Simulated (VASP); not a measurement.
Method: PBE GGA with D3 dispersion (zero damping), VASP's PBE PAW potentials (set 64) (plane waves; VASP 6.6.1).

A VASP calculation is set up with these files.

File KPOINTS:
```
k-points along high-symmetry lines
10
Line-mode
Reciprocal
  0.000000   0.000000   0.000000 ! GAMMA
 -0.000000   0.500000   0.000000 ! M

 -0.000000   0.500000   0.000000 ! M
 -0.333333   0.666667   0.000000 ! K

 -0.333333   0.666667   0.000000 ! K
  0.000000   0.000000   0.000000 ! GAMMA

  0.000000   0.000000   0.000000 ! GAMMA
  0.000000   0.000000   0.500000 ! A

  0.000000   0.000000   0.500000 ! A
 -0.000000   0.500000   0.500000 ! L

 -0.000000   0.500000   0.500000 ! L
 -0.333333   0.666667   0.500000 ! H

 -0.333333   0.666667   0.500000 ! H
  0.000000   0.000000   0.500000 ! A

 -0.000000   0.500000   0.500000 ! L
 -0.000000   0.500000   0.000000 ! M

 -0.333333   0.666667   0.500000 ! H
 -0.333333   0.666667   0.000000 ! K
```

### POSCAR
```
Cd
1
    1.4969497897    -2.5927933931     0.0000000000
    1.4969497897     2.5927933931    -0.0000000000
    0.0000000000     0.0000000000     5.6308946878
Cd
2
Direct
  0.3333330000   0.6666670000   0.2500000000
  0.6666670000   0.3333330000   0.7500000000
```

### INCAR
```
! general
SYSTEM   =  Cd
PREC     =  Accurate
ENCUT    =  520
LREAL    =  .FALSE.
LASPH    =  .TRUE.   ! aspherical one-centre terms
ICHARG   =  11   ! fixed density

! electronic loop
EDIFF    =  1E-7   ! SCF stop (eV)
NELM     =  100   ! most electronic steps
ALGO     =  Normal
LMAXMIX  =  4   ! l cut-off of mixed one-centre charges

! smearing
ISMEAR   =  0   ! Gaussian
SIGMA    =  0.05   ! width (eV)

! functional
GGA      =  PE
IVDW     =  11   ! D3, zero damping

! output
LWAVE    =  .FALSE.
LCHARG   =  .FALSE.
LORBIT   =  11
```

POTCAR, in this order: Cd (PBE.64 set). Program: vasp_std. Read from the step before: CHGCAR.

Output

OUTCAR:
```
 ion  position               nearest neighbor table
   1  0.333  0.667  0.250-   2 3.30   2 3.30   2 3.30   2 3.30   2 3.30   2 3.30
   2  0.667  0.333  0.750-   1 3.30   1 3.30   1 3.30   1 3.30   1 3.30   1 3.30
  LATTYP: Found a hexagonal cell.
 ALAT       =     2.9938998400
 C/A-ratio  =     1.8807892677
 Subroutine PRICEL returns:
 Original cell was already a primitive cell.
 Subroutine GETGRP returns: Found 24 space group operations
The static configuration has the point symmetry D_3d.
 The point group associated with its full space group is D_6h.
The dynamic configuration has the point symmetry D_3d.
 Subroutine INISYM returns: Found 24 space group operations
   k-points           NKPTS =     90   k-points in BZ     NKDIM =     90   number of bands    NBANDS=     16
   number of dos      NEDOS =    301   number of ions     NIONS =      2
   total plane-waves  NPLWV =  24192
   dimension x,y,z NGX =    24 NGY =   24 NGZ =   42
   dimension x,y,z NGXF=    48 NGYF=   48 NGZF=   84
   ions per type =               2
   PREC   = accura    normal or accurate (medium, high low for compatibility)
   ISTART =      0    job   : 0-new  1-cont  2-samecut
   ICHARG =     11    charge: 1-file 2-atom 10-const
   ISPIN  =      1    spin polarized calculation?
   LNONCOLLINEAR =      F non collinear calculations
   LSORBIT =      F    spin-orbit coupling
   INIWAV =      1    electr: 0-lowe 1-rand  2-diag
   ENCUT  =  520.0 eV  38.22 Ry    6.18 a.u.   5.57  5.57 10.47*2*pi/ulx,y,z
   NELM   =    100;   NELMIN=  2; NELMDL= -5     # of ELM steps
   EDIFF  = 0.1E-06   stopping-criterion for ELM
   LREAL  =      F    real-space projection
   NLSPLINE    = F    spline interpolate recip. space projectors
   LMAXMIX     =    4 max onsite mixed and CHGCAR
   VOSKOWN=      0    Vosko Wilk Nusair interpolation
   EDIFFG = 0.1E-05   stopping-criterion for IOM
   NSW    =      0    number of steps for IOM
   NBLOCK =      1;   KBLOCK =      1    inner block; outer block
   IBRION =     -1    ionic relax: 0-MD 1-quasi-New 2-CG
   NFREE  =      0    steps in history (QN), initial steepest desc. (CG)
   ISIF   =      2    stress and relaxation
   ISYM   =      2    0-nonsym 1-usesym 2-fastsym
...
```

### OSZICAR
```
       N       E                     dE             d eps       ncg     rms          rms(c)
DAV:   1     0.166024286889E+03    0.16602E+03   -0.13559E+04  2880   0.150E+03
DAV:   2     0.287036746251E+01   -0.16315E+03   -0.15968E+03  2952   0.372E+02
DAV:   3    -0.504982450571E+00   -0.33753E+01   -0.33632E+01  3488   0.635E+01
DAV:   4    -0.508729008428E+00   -0.37466E-02   -0.37465E-02  3408   0.190E+00
DAV:   5    -0.508740980063E+00   -0.11972E-04   -0.11971E-04  3520   0.980E-02
DAV:   6    -0.508741043134E+00   -0.63072E-07   -0.63400E-07  3472   0.636E-03
   1 F= -.11855542E+01 E0= -.11839274E+01  d E =-.325356E-02
```

OUTCAR:
```
 val. band max:        2.9523451348   @ k =  -0.3333   0.6667   0.1111

 cond. band min:       2.9909161220   @ k =   0.0000   0.5000   0.4444



 k-point     1 :       0.0000    0.0000    0.0000
  band No.  band energies     occupation
      1      -6.9469      2.00000
      2      -6.6847      2.00000
      3      -6.3353      2.00000
      4      -6.3353      2.00000
      5      -6.2851      2.00000
      6      -6.2851      2.00000
      7      -5.8988      2.00000
      8      -5.8377      2.00000
      9      -5.8377      2.00000
     10      -5.5895      2.00000
     11      -5.5895      2.00000
     12      -0.1200      2.00000
     13      -0.0891      2.00000
     14      13.4496      0.00000
     15      17.2756      0.00000
     16      17.5989      0.00000

 k-point     2 :       0.0000    0.0556    0.0000
  band No.  band energies     occupation
      1      -6.9154      2.00000
      2      -6.6563      2.00000
      3      -6.3466      2.00000
      4      -6.3075      2.00000
      5      -6.2960      2.00000
      6      -6.2582      2.00000
      7      -5.8600      2.00000
      8      -5.8476      2.00000
      9      -5.8330      2.00000
     10      -5.6299      2.00000
     11      -5.5888      2.00000
     12      -0.0753      2.00000
     13       0.0306      2.00000
     14      13.5494      0.00000
     15      16.0643      0.00000
     16      16.9014      0.00000

 k-point     3 :       0.0000    0.1111    0.0000
  band No.  band energies     occupation
      1      -6.8351      2.00000
      2      -6.5946      2.00000
      3      -6.3753      2.00000
      4      -6.3176      2.00000
      5      -6.2265      2.00000
      6      -6.1802      2.00000
      7      -5.9302      2.00000
      8      -5.8751      2.00000
      9      -5.7325      2.00000
     10      -5.6168      2.00000
     11      -5.5878      2.00000
     12       0.0640      2.00000
     13       0.3757      2.00000
     14      13.8400      0.00000
...
```

The density is held fixed in this step, so its total energy and stress have no physical meaning.

The crystal is Cd in the hcp structure, a metal. Band 13 is filled at Γ and empty at other k-points, so the "val. band max" and "cond. band min" are only the nearest sampled levels below and above the Fermi level, and their difference is no band gap. It was relaxed first.
